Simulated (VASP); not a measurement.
# LaP (Pm-3m) in VASP: notebook

LaP is run at these levels: PBEsol; tasks: single point.

Program: VASP 6.6.1. These are calculated values, not measurements. Logs are shortened: lines on timing, memory, paths and dates and some standing lists are left out, and cuts for length are marked.

## (1) The cell of the first run

Symmetry: Pm-3m, No. 221, cubic system. Conventional cell: a = 3.525 Å, b = 3.525 Å, c = 3.525 Å, α = 90.00°, β = 90.00°, γ = 90.00°. La (site symmetry m-3m) has 8 P at 3.05 Å and 6 La at 3.53 Å within 4.0 Å. P (site symmetry m-3m) has 8 La at 3.05 Å and 6 P at 3.53 Å within 4.0 Å.

## (2) Single point, PBEsol

The input, INCAR:

```
PREC = Accurate
ENCUT = 500
EDIFF = 1E-6
ISMEAR = 0
SIGMA = 0.1
LREAL = False
LASPH = True
NELM = 200
ALGO = Normal
ISIF = 2
LWAVE = False
LCHARG = True
GGA = PS
LELF = True
LVHAR = True
NBANDS = 15
GGA_COMPAT = False
LMAXMIX = 6
```

The input, KPOINTS:

```
Automatic mesh
0
Gamma
  12 12 12
```

The input, POSCAR:

```
LaP
1.0
    3.5251661790      0.0000000000      0.0000000000
    0.0000000000      3.5251661790      0.0000000000
    0.0000000000      0.0000000000      3.5251661790
La P
1 1
Direct
    0.0000000000      0.0000000000      0.0000000000
    0.5000000000      0.5000000000      0.5000000000
```

Potentials or basis: VASP PAW PBE potentials, release 64 (La, P).

Started as:

```
$ cat potpaw_PBE.64/La/POTCAR potpaw_PBE.64/P/POTCAR > POTCAR
$ mpirun -np 1 vasp_std > vasp.out
```

OUTCAR:

```text
PREC = Accurate
   ENCUT = 500
   EDIFF = 1E-6
   ISMEAR = 0
   LREAL = False
   LASPH = True
   NELM = 200
   ISIF = 2
   GGA = PS

 ion  position               nearest neighbor table
   1  0.000  0.000  0.000-   2 3.05   2 3.05   2 3.05   2 3.05   2 3.05   2 3.05   2 3.05   2 3.05

   2  0.500  0.500  0.500-   1 3.05   1 3.05   1 3.05   1 3.05   1 3.05   1 3.05   1 3.05   1 3.05

  LATTYP: Found a simple cubic cell.
 ALAT       =     3.5251661790

  Lattice vectors:

 A1 = (   3.5251661790,   0.0000000000,   0.0000000000)
 A2 = (   0.0000000000,   3.5251661790,   0.0000000000)
 A3 = (   0.0000000000,   0.0000000000,   3.5251661790)

Analysis of symmetry for initial positions (statically):
=====================================================================
 Subroutine PRICEL returns:
 Original cell was already a primitive cell.

 Routine SETGRP: Setting up the symmetry group for a
 simple cubic supercell.

 Subroutine GETGRP returns: Found 48 space group operations
 (whereof 48 operations were pure point group operations)
 out of a pool of 48 trial point group operations.

The static configuration has the point symmetry O_h .

Analysis of symmetry for dynamics (positions and initial velocities):
=====================================================================
 Subroutine PRICEL returns:
 Original cell was already a primitive cell.

 Routine SETGRP: Setting up the symmetry group for a
 simple cubic supercell.

 Subroutine GETGRP returns: Found 48 space group operations
 (whereof 48 operations were pure point group operations)
 out of a pool of 48 trial point group operations.

The dynamic configuration has the point symmetry O_h .

 Subroutine INISYM returns: Found 48 space group operations
 (whereof 48 operations are pure point group operations),
 and found     1 'primitive' translations

----------------------------------------------------------------------------------------

                                     Primitive cell

  volume of cell :      43.8065

  direct lattice vectors                    reciprocal lattice vectors
     3.525166179  0.000000000  0.000000000     0.283674570  0.000000000  0.000000000
     0.000000000  3.525166179  0.000000000     0.000000000  0.283674570  0.000000000
     0.000000000  0.000000000  3.525166179     0.000000000  0.000000000  0.283674570

  length of vectors
     3.525166179  3.525166179  3.525166179     0.283674570  0.283674570  0.283674570

  position of ions in fractional coordinates (direct lattice)
     0.000000000  0.000000000  0.000000000
     0.500000000  0.500000000  0.500000000

  ion indices of the primitive-cell ions
   primitive index   ion index
                 1           1
                 2           2

----------------------------------------------------------------------------------------

 KPOINTS: Automatic mesh

Automatic generation of k-mesh.
 Grid dimensions read from file:
 generate k-points for:   12   12   12

 Generating k-lattice:

  Cartesian coordinates                     Fractional coordinates (reciprocal lattice)
     0.023639547  0.000000000  0.000000000     0.083333333  0.000000000  0.000000000
     0.000000000  0.023639547  0.000000000     0.000000000  0.083333333  0.000000000
     0.000000000  0.000000000  0.023639547     0.000000000  0.000000000  0.083333333

  Length of vectors
     0.023639547  0.023639547  0.023639547

  Shift w.r.t. Gamma in fractional coordinates (k-lattice)
     0.000000000  0.000000000  0.000000000

 Subroutine IBZKPT returns following result:
 ===========================================

 Found     84 irreducible k-points:

 Following reciprocal coordinates:
            Coordinates               Weight
  0.000000  0.000000  0.000000      1.000000
  0.083333  0.000000  0.000000      6.000000
  0.166667  0.000000  0.000000      6.000000
  0.250000  0.000000  0.000000      6.000000
  0.333333  0.000000  0.000000      6.000000
  0.416667  0.000000  0.000000      6.000000
[... 16 lines left out ...]
  0.333333  0.333333  0.000000     12.000000
  0.416667  0.333333  0.000000     24.000000
 [... further k-points ...]
   k-points           NKPTS =     84   k-points in BZ     NKDIM =     84   number of bands    NBANDS=     15
   number of dos      NEDOS =    301   number of ions     NIONS =      2
   total plane-waves  NPLWV =  21952
   dimension x,y,z NGX =    28 NGY =   28 NGZ =   28
   dimension x,y,z NGXF=    56 NGYF=   56 NGZF=   56
   ions per type =               1   1
   NGX,Y,Z   is equivalent  to a cutoff of  13.20, 13.20, 13.20 a.u.
   NGXF,Y,Z  is equivalent  to a cutoff of  26.41, 26.41, 26.41 a.u.
 SYSTEM =  unknown system
   PREC   = accura    normal or accurate (medium, high low for compatibility)
   ISTART =      0    job   : 0-new  1-cont  2-samecut
   ICHARG =      2    charge: 1-file 2-atom 10-const
   ISPIN  =      1    spin polarized calculation?
   LNONCOLLINEAR =      F non collinear calculations
[... 58 lines left out ...]
 Fermi energy:         9.4056138603

 k-point     1 :       0.0000    0.0000    0.0000
  band No.  band energies     occupation
      1     -22.8304      2.00000
      2      -6.0297      2.00000
      3      -6.0297      2.00000
      4      -6.0297      2.00000
      5      -0.9100      2.00000
      6       8.3591      2.00000
      7       8.3591      2.00000
      8       9.7744      0.00000
      9       9.7744      0.00000
     10       9.7744      0.00000
     11      12.1489      0.00000
     12      12.1489      0.00000
     13      12.1489      0.00000
     14      12.5426      0.00000
     15      13.2139      0.00000

 k-point     2 :       0.0833    0.0000    0.0000
  band No.  band energies     occupation
      1     -22.8207      2.00000
      2      -6.1670      2.00000
      3      -6.0184      2.00000
      4      -6.0184      2.00000
      5      -0.7741      2.00000
      6       8.2753      2.00000
      7       8.4151      2.00000
      8       9.6839      0.00008
      9       9.6839      0.00008
     10       9.7541      0.00000
     11      12.1167      0.00000
     12      12.1426      0.00000
     13      12.1426      0.00000
     14      12.5237      0.00000
     15      13.0806      0.00000

 k-point     3 :       0.1667    0.0000    0.0000
  band No.  band energies     occupation
      1     -22.7941      2.00000
      2      -6.5126      2.00000
      3      -5.9872      2.00000
      4      -5.9872      2.00000
      5      -0.4177      2.00000
      6       7.7575      2.00000
      7       8.5789      2.00000
      8       9.4347      0.68082
      9       9.4347      0.68082
     10      10.1028      0.00000
     11      12.0168      0.00000
     12      12.1294      0.00000
     13      12.1294      0.00000
     14      12.4757      0.00000
     15      12.8774      0.00000

 k-point     4 :       0.2500    0.0000    0.0000
  band No.  band energies     occupation
      1     -22.7572      2.00000
      2      -6.9324      2.00000
      3      -5.9440      2.00000
      4      -5.9440      2.00000
      5       0.0597      2.00000
      6       6.9049      2.00000
      7       8.8364      2.00000
      8       9.0975      1.99999
      9       9.0975      1.99999
     10      10.8559      0.00000
     11      11.8426      0.00000
     12      12.1218      0.00000
     13      12.1218      0.00000
     14      12.4173      0.00000
     15      12.7522      0.00000
[... 307 lines left out ...]
 k-point    22 :       0.5000    0.2500    0.0000
  band No.  band energies     occupation
      1     -22.6138      2.00000
      2      -7.4417      2.00000
      3      -6.5782      2.00000
      4      -5.7841      2.00000
      5       0.6322      2.00000
      6       6.2367      2.00000
      7       7.7951      2.00000
      8       8.9667      2.00000
      9      10.3445      0.00000
     10      11.7993      0.00000
     11      12.0376      0.00000
     12      12.0760      0.00000
     13      12.1645      0.00000
     14      12.2182      0.00000
     15      12.6016      0.00000

 k-point    23 :       0.3333    0.3333    0.0000
  band No.  band energies     occupation
      1     -22.6150      2.00000
      2      -7.0792      2.00000
      3      -6.9401      2.00000
      4      -5.7866      2.00000
      5       0.4689      2.00000
      6       6.5551      2.00000
      7       7.8954      2.00000
      8       9.1940      1.99723
      9      10.4166      0.00000
     10      11.7393      0.00000
     11      11.8365      0.00000
     12      11.9504      0.00000
     13      12.2401      0.00000
     14      12.4159      0.00000
     15      12.4770      0.00000

 k-point    24 :       0.4167    0.3333    0.0000
  band No.  band energies     occupation
      1     -22.5887      2.00000
      2      -7.2484      2.00000
      3      -6.9258      2.00000
      4      -5.7582      2.00000
      5       0.3838      2.00000
      6       6.7461      2.00000
      7       7.7875      2.00000
      8       9.2829      1.91732
      9      10.2702      0.00000
     10      11.8477      0.00000
     11      11.9490      0.00000
     12      12.0094      0.00000
     13      12.1677      0.00000
     14      12.4008      0.00000
     15      12.5389      0.00000

 [... further k-points ...]
[... 5 lines left out ...]
  --------------------------------------------------------------------------------------
  -------------------------------------------------------------------------------------
  Total        1.3038511      1.3038511      1.3038511     -0.0000000      0.0000000      0.0000000
  in kB       47.6869775     47.6869775     47.6869775     -0.0000000      0.0000000      0.0000000
  external PRESSURE =      47.6869775 kB  Pullay stress =       0.0000000 kB

 VOLUME and BASIS-vectors are now :
 -----------------------------------------------------------------------------
  energy-cutoff  :      500.00
  volume of cell :       43.81
      direct lattice vectors                 reciprocal lattice vectors
     3.525166179  0.000000000  0.000000000     0.283674570  0.000000000  0.000000000
     0.000000000  3.525166179  0.000000000     0.000000000  0.283674570  0.000000000
     0.000000000  0.000000000  3.525166179     0.000000000  0.000000000  0.283674570

 POSITION                                       TOTAL-FORCE (eV/Angst)
 -----------------------------------------------------------------------------------
      0.00000      0.00000      0.00000         0.000000      0.000000      0.000000
      1.76258      1.76258      1.76258         0.000000      0.000000      0.000000
 -----------------------------------------------------------------------------------
    total drift:                                0.000000      0.000000      0.000000

  FREE ENERGIE OF THE ION-ELECTRON SYSTEM (eV)
  ---------------------------------------------------
  free  energy   TOTEN  =       -13.5390953308 eV

  energy  without entropy=      -13.5344373026  energy(sigma->0) =      -13.53676632
```

Wall time 59 s (1 thread of Intel Xeon 8481C, shared host); peak memory 0.21 GiB.

Results:

```
Free energy            : -13.5391 eV
Pressure               : 4.8 GPa
Band gap on the k mesh : zero (bands 8 and 9 overlap by 0.68 eV)
```

Levels at points of the mesh, in eV from the Fermi level:
```tsv
k point	band 4	band 5	band 6	band 7	band 8	band 9	band 10	band 11	band 12	band 13
(0.00, 0.00, 0.00)	-15.44	-10.32	-1.05	-1.05	0.37	0.37	0.37	2.74	2.74	2.74
(0.50, 0.00, 0.00)	-15.26	-8.24	-4.30	-0.95	-0.95	0.20	1.81	2.59	2.73	2.73
(0.50, 0.50, 0.00)	-15.12	-9.35	-1.69	-1.69	0.10	0.39	2.43	2.43	2.70	2.70
(0.50, 0.50, 0.50)	-16.34	-8.02	-4.34	-4.34	-4.34	2.81	2.81	2.81	3.19	3.19
```

Caveat: the cell stands under pressure; the PAW data sets were made with another functional, which shifts forces and pressure a little; spin-orbit coupling is left out, which moves the levels of the heavy elements.

## (3) Single point, PBEsol

This run uses another cell than the first one, of 20.52 Å³/atom.

The input, INCAR:

```
SYSTEM = LaP
PREC     = Accurate       ! precision mode
ENCUT    = 500            ! plane-wave cutoff, eV
EDIFF    = 1E-6           ! SCF threshold, eV
ISMEAR   = 0              ! smearing method
SIGMA    = 0.1            ! smearing width, eV
LREAL    = .False.        ! projectors in reciprocal space
LASPH    = .True.         ! aspherical terms in the spheres
NELM     = 200            ! most SCF steps
ALGO     = Normal         ! electronic algorithm
ISIF     = 2              ! what is computed and relaxed
LWAVE    = .False.        ! write WAVECAR
LCHARG   = .True.         ! write CHGCAR
GGA      = PS             ! functional
LELF     = .True.         ! ELF
LVHAR    = .True.       
NBANDS   = 15             ! bands
GGA_COMPAT= .False.      
LMAXMIX  = 6              ! l up to which the mixer works
```

The input, KPOINTS:

```
Automatic mesh
0
Gamma
  12 12 12
  0 0 0
```

The input, POSCAR:

```
LaP
1.0
    3.4493634833      0.0000000000      0.0000000000
    0.0000000000      3.4493634833      0.0000000000
    0.0000000000      0.0000000000      3.4493634833
La P
1 1
Direct
    0.0000000000      0.0000000000      0.0000000000
    0.5000000000      0.5000000000      0.5000000000
```

Potentials or basis: VASP PAW PBE potentials, release 64 (La, P).

Started as:

```
$ cat potpaw_PBE.64/La/POTCAR potpaw_PBE.64/P/POTCAR > POTCAR
$ mpirun -np 1 vasp_std > vasp.out
```

It took 61 s on 1 thread of AMD EPYC (Zen 3), shared host; peak memory 0.18 GiB.

It converged, with:

- Free energy: -13.3969 eV
- Pressure: 12.0 GPa
- Band gap on the k mesh: zero (bands 8 and 9 overlap by 0.84 eV)

Levels at points of the mesh, in eV from the Fermi level:
```tsv
k point	band 5	band 6	band 7	band 8	band 9	band 10	band 11	band 12
(0.00, 0.00, 0.00)	-10.49	-1.22	-1.22	0.48	0.48	0.48	2.96	2.96
(0.50, 0.00, 0.00)	-8.10	-4.44	-1.02	-1.02	0.15	1.82	2.80	2.95
(0.50, 0.50, 0.00)	-9.57	-1.64	-1.64	0.12	0.40	2.48	2.48	2.95
(0.50, 0.50, 0.50)	-8.05	-4.66	-4.66	-4.66	3.06	3.06	3.06	3.48
```

Caveat: the cell stands under pressure; the PAW data sets were made with another functional, which shifts forces and pressure a little; spin-orbit coupling is left out, which moves the levels of the heavy elements.

## (4) Single point, PBEsol

This run uses another cell than the first one, of 23.11 Å³/atom.

The input, INCAR:

```
PREC     = Accurate       # precision mode
ENCUT    = 500            # plane-wave cutoff, eV
EDIFF    = 1E-6           # SCF threshold, eV
ISMEAR   = 0              # smearing method
SIGMA    = 0.1            # smearing width, eV
LREAL    = False          # projectors in reciprocal space
LASPH    = True           # aspherical terms in the spheres
NELM     = 200            # most SCF steps
ALGO     = Normal         # electronic algorithm
ISIF     = 2              # what is computed and relaxed
LWAVE    = False          # write WAVECAR
LCHARG   = True           # write CHGCAR
GGA      = PS             # functional
LELF     = True           # ELF
LVHAR    = True         
NBANDS   = 15             # bands
GGA_COMPAT= False        
LMAXMIX  = 6              # l up to which the mixer works
```

The input, KPOINTS:

```
Automatic mesh
0
Gamma
  12 12 12
```

The input, POSCAR:

```
LaP
1.0
    3.5889106466      0.0000000000      0.0000000000
    0.0000000000      3.5889106466      0.0000000000
    0.0000000000      0.0000000000      3.5889106466
La P
1 1
Direct
    0.0000000000      0.0000000000      0.0000000000
    0.5000000000      0.5000000000      0.5000000000
```

Started as:

```
$ cat potpaw_PBE.64/La/POTCAR potpaw_PBE.64/P/POTCAR > POTCAR
$ mpirun -np 1 vasp_std > vasp.out
```

Wall time 1.8 min (1 thread of Intel Xeon (Emerald Rapids), shared host); peak memory 0.21 GiB.

The run converged. Its results:

```yaml
Free_energy: -13.5738 eV
Pressure: 0.0 GPa
Band_gap_on_the_k_mesh: zero (bands 8 and 9 overlap by 0.61 eV)
```

Levels at points of the mesh, in eV from the Fermi level:
| k point | band 4 | band 5 | band 6 | band 7 | band 8 | band 9 | band 10 | band 11 | band 12 | band 13 |
| --- | --- | --- | --- | --- | --- | --- | --- | --- | --- | --- |
| (0.00, 0.00, 0.00) | -15.62 | -10.17 | -0.92 | -0.92 | 0.29 | 0.29 | 0.29 | 2.56 | 2.56 | 2.56 |
| (0.50, 0.00, 0.00) | -15.48 | -8.33 | -4.17 | -0.89 | -0.89 | 0.24 | 1.77 | 2.41 | 2.55 | 2.55 |
| (0.50, 0.50, 0.00) | -15.36 | -9.19 | -1.73 | -1.73 | 0.08 | 0.37 | 2.38 | 2.38 | 2.51 | 2.51 |
| (0.50, 0.50, 0.50) | -16.40 | -8.01 | -4.10 | -4.10 | -4.10 | 2.60 | 2.60 | 2.60 | 2.95 | 2.95 |

Caveat: the PAW data sets were made with another functional, which shifts forces and pressure a little; spin-orbit coupling is left out, which moves the levels of the heavy elements.

## (5) Single point, PBEsol

This run uses another cell than the first one, of 17.27 Å³/atom.

The input, INCAR:

```
PREC = Accurate
ENCUT = 500
EDIFF = 1E-6
ISMEAR = 0
SIGMA = 0.1
LREAL = False
LASPH = True
NELM = 200
ALGO = Normal
ISIF = 2
LWAVE = False
LCHARG = False
GGA = PS
NBANDS = 15
GGA_COMPAT = False
LMAXMIX = 6
```

KPOINTS is that of step 4.

The input, POSCAR:

```
LaP
1.0
    3.2567490426      0.0000000000      0.0000000000
    0.0000000000      3.2567490426      0.0000000000
    0.0000000000      0.0000000000      3.2567490426
La P
1 1
Direct
    0.0000000000      0.0000000000      0.0000000000
    0.5000000000      0.5000000000      0.5000000000
```

Started as:

```
$ cat potpaw_PBE.64/La/POTCAR potpaw_PBE.64/P/POTCAR > POTCAR
$ mpirun -np 1 vasp_std > vasp.out
```

It took 31 s on 1 thread of Intel Xeon 8481C, shared host; peak memory 0.18 GiB.

The run converged. Its results:

```yaml
Free_energy: -12.4058 eV
Pressure: 40.0 GPa
Band_gap_on_the_k_mesh: zero (bands 8 and 9 overlap by 1.58 eV)
```

Levels at points of the mesh, in eV from the Fermi level:
```csv
k point,band 5,band 6,band 7,band 8,band 9,band 10,band 11,band 12
"(0.00, 0.00, 0.00)",-10.90,-1.80,-1.80,0.84,0.84,0.84,3.49,3.49
"(0.50, 0.00, 0.00)",-7.56,-4.78,-1.27,-1.27,-0.05,1.67,3.37,3.49
"(0.50, 0.50, 0.00)",-10.28,-1.42,-1.42,0.21,0.39,2.54,2.54,3.62
"(0.50, 0.50, 0.50)",-8.19,-5.62,-5.62,-5.62,3.74,3.74,3.74,4.25
```

Caveat: the cell stands under pressure; the PAW data sets were made with another functional, which shifts forces and pressure a little; spin-orbit coupling is left out, which moves the levels of the heavy elements.

## (6) The runs side by side

| cell | gap on the mesh (eV) | pressure (GPa) |
| --- | --- | --- |
| a = 3.525 Å, 2 atoms | none | 4.8 |
| a = 3.449 Å, 2 atoms | none | 12.0 |
| a = 3.589 Å, 2 atoms | none | 0.0 |
| a = 3.257 Å, 2 atoms | none | 40.0 |

Alike in all rows: task single point; level PBEsol; potentials or basis VASP PAW PBE potentials, release 64 (La, P); no spin polarisation; k mesh 12 × 12 × 12; cutoff (eV) 500; smearing gaussian 0.1 eV.

Caveats: the PAW data sets were made with another functional, which shifts forces and pressure a little; spin-orbit coupling is left out, which moves the levels of the heavy elements; the cell stands under pressure (at least some runs).

Total energies depend on the potentials used, so only differences within one code and one set of settings carry meaning.
